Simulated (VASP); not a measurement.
```yaml
crystal:
  lattice:
    - [0.00000, 3.17212, 3.17212]
    - [3.17212, 0.00000, 3.17212]
    - [3.17212, 3.17212, 0.00000]
  atoms:
    - { symbol: Sn, position: [0.00000, 0.00000, 0.00000] }
    - { symbol: Sn, position: [0.25000, 0.25000, 0.25000] }
```

Computed with LDA (Ceperley-Alder, Perdew-Zunger), VASP's LDA PAW potentials (set 64) (plane waves; VASP). Numerical set-up: 520 eV cut-off, 10×10×10 Γ-centred mesh, first-order Methfessel-Paxton smearing of 0.10 eV, potentials Sn_d.

Question: Give the stress tensor in GPa (positive for a compressed cell).

Answer: 
```
3.15  0.00  0.00
0.00  3.15  0.00
0.00  0.00  3.15
```
The pressure is its mean diagonal, 3.15 GPa.

The compound is Sn in the diamond structure, grey tin, stable below 13 °C. This cell is one point of a volume scan, at 0.94 of the reference volume.
